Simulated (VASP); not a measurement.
# ZnAuI3 (Pm-3m) in VASP: single point with PBE

Aim: the single point of ZnAuI3 with PBE.

All numbers are computed with VASP 6.6.1; they aren't measurements. Logs are shortened: lines on timing, memory, paths and dates and some standing lists are left out, and cuts for length are marked.

### Step 1. The cell of the first run

Symmetry: Pm-3m, No. 221, cubic system. The conventional cell has a = 5.880 Å, b = 5.880 Å, c = 5.880 Å, α = 90.00°, β = 90.00°, γ = 90.00°. Within 5.5 Å of Au (site symmetry m-3m) lie 12 I at 4.16 Å and 8 Zn at 5.09 Å. Within 3.9 Å of Zn (site symmetry m-3m) lie 6 I at 2.94 Å. Within 3.9 Å of I (site symmetry 4/mmm) lie 2 Zn at 2.94 Å.

### Step 2. Single point, PBE

File INCAR:

```
PREC = Accurate
ENCUT = 500
EDIFF = 1E-6
ISMEAR = 0
SIGMA = 0.05
LREAL = False
LASPH = True
NELM = 120
ALGO = Normal
ISIF = 2
LWAVE = False
LCHARG = True
GGA = PE
LELF = True
LVHAR = True
NBANDS = 30
GGA_COMPAT = False
```

File KPOINTS:

```
regular mesh
0
Gamma
  4 4 4
```

File POSCAR:

```
ZnAuI3
1.0
    5.8800000000      0.0000000000      0.0000000000
    0.0000000000      5.8800000000      0.0000000000
    0.0000000000      0.0000000000      5.8800000000
Au Zn I
1 1 3
Direct
    0.0000000000      0.0000000000      0.0000000000
    0.5000000000      0.5000000000      0.5000000000
    0.5000000000      0.5000000000      0.0000000000
    0.5000000000      0.0000000000      0.5000000000
    0.0000000000      0.5000000000      0.5000000000
```

Potentials or basis: VASP PAW PBE potentials, release 64 (Au, Zn, I).

Launch:

```bash
cat potpaw_PBE.64/Au/POTCAR potpaw_PBE.64/Zn/POTCAR potpaw_PBE.64/I/POTCAR > POTCAR
mpirun -np 1 vasp_std > vasp.out
```

OUTCAR:

```text
PREC = Accurate
   ENCUT = 500
   EDIFF = 1E-6
   ISMEAR = 0
   LREAL = False
   LASPH = True
   NELM = 120
   ISIF = 2
   GGA = PE

 ion  position               nearest neighbor table
   1  0.000  0.000  0.000-
   2  0.500  0.500  0.500-   3 2.94   4 2.94   5 2.94   3 2.94   4 2.94   5 2.94
   3  0.500  0.500  0.000-   2 2.94   2 2.94
   4  0.500  0.000  0.500-   2 2.94   2 2.94
   5  0.000  0.500  0.500-   2 2.94   2 2.94

  LATTYP: Found a simple cubic cell.
 ALAT       =     5.8800000000

  Lattice vectors:

 A1 = (   5.8800000000,   0.0000000000,   0.0000000000)
 A2 = (   0.0000000000,   5.8800000000,   0.0000000000)
 A3 = (   0.0000000000,   0.0000000000,   5.8800000000)

Analysis of symmetry for initial positions (statically):
=====================================================================
 Subroutine PRICEL returns:
 Original cell was already a primitive cell.

 Routine SETGRP: Setting up the symmetry group for a
 simple cubic supercell.

 Subroutine GETGRP returns: Found 48 space group operations
 (whereof 48 operations were pure point group operations)
 out of a pool of 48 trial point group operations.

The static configuration has the point symmetry O_h .

Analysis of symmetry for dynamics (positions and initial velocities):
=====================================================================
 Subroutine PRICEL returns:
 Original cell was already a primitive cell.

 Routine SETGRP: Setting up the symmetry group for a
 simple cubic supercell.

 Subroutine GETGRP returns: Found 48 space group operations
 (whereof 48 operations were pure point group operations)
 out of a pool of 48 trial point group operations.

The dynamic configuration has the point symmetry O_h .

 Subroutine INISYM returns: Found 48 space group operations
 (whereof 48 operations are pure point group operations),
 and found     1 'primitive' translations

----------------------------------------------------------------------------------------

                                     Primitive cell

  volume of cell :     203.2975

  direct lattice vectors                    reciprocal lattice vectors
     5.880000000  0.000000000  0.000000000     0.170068027  0.000000000  0.000000000
     0.000000000  5.880000000  0.000000000     0.000000000  0.170068027  0.000000000
[... 74 lines left out ...]
   ENCUT  =  500.0 eV  36.75 Ry    6.06 a.u.  10.72 10.72 10.72*2*pi/ulx,y,z
   NELM   =    120;   NELMIN=  2; NELMDL= -5     # of ELM steps
   EDIFF  = 0.1E-05   stopping-criterion for ELM
   LREAL  =      F    real-space projection
   EDIFFG = 0.1E-04   stopping-criterion for IOM
   NSW    =      0    number of steps for IOM
   IBRION =     -1    ionic relax: 0-MD 1-quasi-New 2-CG
   NFREE  =      0    steps in history (QN), initial steepest desc. (CG)
   ISIF   =      2    stress and relaxation
   ISYM   =      2    0-nonsym 1-usesym 2-fastsym
   POTIM  = 0.5000    time-step for ionic-motion
   TEBEG  =    0.0;   TEEND  =   0.0 temperature during run
   PSTRESS=    0.0 pullay stress
   NELECT =      44.0000    total number of electrons
   NUPDOWN=      -1.0000    fix difference up-down
   EMIN   =  10.00;   EMAX   =-10.00  energy-range for DOS
   EFERMI =   0.00;   METHOD = LEGACY
   ISMEAR =     0;   SIGMA  =   0.05  broadening in eV -4-tet -1-fermi 0-gaus
   EFERMI_NEDOS =   21; number of points for ismear=-14 and -15
   IALGO  =     38    algorithm
   IMIX   =      4    mixing-type and parameters
     AMIX     =   0.40;   BMIX     =  1.00
     AMIX_MAG =   1.60;   BMIX_MAG =  1.00
  volume/ion in A,a.u.               =      40.66       274.38
  Fermi-wavevector in a.u.,A,eV,Ry     =   0.982913  1.857436 13.144832  0.966118
  Thomas-Fermi vector in A             =   2.114031
   LORBIT       =      0    0 simple, 1 ext, 2 COOP (PROOUT), +10 PAW based schemes
   GGA     = PE    functional components
   LHFCALC =     F    Hartree Fock is set to
   AEXX    =    0.0000 exact exchange contribution
   IVDW    =     0    specifies the selected vdW correction
   LEPSILON=     F    determine dielectric tensor
   LRPA    =     F    only Hartree local field effects (RPA)
 non-spin polarized calculation
 Gauss-broadening in eV      SIGMA  =   0.05
  energy-cutoff  :      500.00
  volume of cell :      203.30
 maximum number of plane-waves:      5232
 NGX is ok and might be reduce to    48
   NGX = 21   NGY = 21   NGZ = 21

 number of electron      43.9999985 magnetization

 Free energy of the ion-electron system (eV)
  ---------------------------------------------------
  ext. energy  EPLUGINS =         0.00000000
  ---------------------------------------------------
  free energy    TOTEN  =        -7.03876756 eV

  energy without entropy =       -7.03402606  energy(sigma->0) =       -7.03639681

 E-fermi :   1.0437     XC(G=0):  -7.9310

 val. band max:        0.8827580422   @ k =   0.2500   0.0000   0.0000
 cond. band min:       1.0690060516   @ k =   0.5000   0.5000   0.5000
 fundamental gap:      0.1862480094
 Fermi energy:         1.0437437898

 k-point     1 :       0.0000    0.0000    0.0000
  band No.  band energies     occupation
      1     -10.8887      2.00000
      2     -10.1637      2.00000
      3     -10.1637      2.00000
      4      -5.3053      2.00000
      5      -5.3053      2.00000
      6      -5.3053      2.00000
[... 319 lines left out ...]
     29       7.5371      0.00000
     30       7.5371      0.00000

------------------------ aborting loop because EDIFF is reached ----------------------------------------

  FORCE on cell =-STRESS in cart. coord.  units (eV):
  Direction    XX          YY          ZZ          XY          YZ          ZX
  --------------------------------------------------------------------------------------
  -------------------------------------------------------------------------------------
  Total       -3.2550525     -3.2550525     -3.2550525     -0.0000000      0.0000000     -0.0000000
  in kB      -25.6529080    -25.6529080    -25.6529080     -0.0000000      0.0000000     -0.0000000
  external PRESSURE =     -25.6529080 kB  Pullay stress =       0.0000000 kB

 VOLUME and BASIS-vectors are now :
 -----------------------------------------------------------------------------
  energy-cutoff  :      500.00
  volume of cell :      203.30
      direct lattice vectors                 reciprocal lattice vectors
     5.880000000  0.000000000  0.000000000     0.170068027  0.000000000  0.000000000
     0.000000000  5.880000000  0.000000000     0.000000000  0.170068027  0.000000000
     0.000000000  0.000000000  5.880000000     0.000000000  0.000000000  0.170068027

 POSITION                                       TOTAL-FORCE (eV/Angst)
 -----------------------------------------------------------------------------------
      0.00000      0.00000      0.00000         0.000000      0.000000      0.000000
      2.94000      2.94000      2.94000         0.000000      0.000000      0.000000
      2.94000      2.94000      0.00000         0.000000      0.000000      0.000000
      2.94000      0.00000      2.94000         0.000000      0.000000      0.000000
      0.00000      2.94000      2.94000         0.000000      0.000000      0.000000
 -----------------------------------------------------------------------------------
    total drift:                                0.000000     -0.000000     -0.000000

  FREE ENERGIE OF THE ION-ELECTRON SYSTEM (eV)
  ---------------------------------------------------
  free  energy   TOTEN  =        -7.0387675618 eV

  energy  without entropy=       -7.0340260582  energy(sigma->0) =       -7.03639681
```

Run time: 84 s. Hardware: 1 thread of Intel Xeon 8481C, shared host; peak memory 0.34 GiB.

Results:

```yaml
Free_energy: -7.0388 eV
Pressure: -2.6 GPa
Band_gap_on_the_k_mesh: zero (bands 22 and 23 overlap by 0.56 eV)
```

Caveat: spin-orbit coupling is left out, which moves the levels of the heavy elements.

The gap in the log of VASP goes by the Fermi energy; the results here count the filled bands.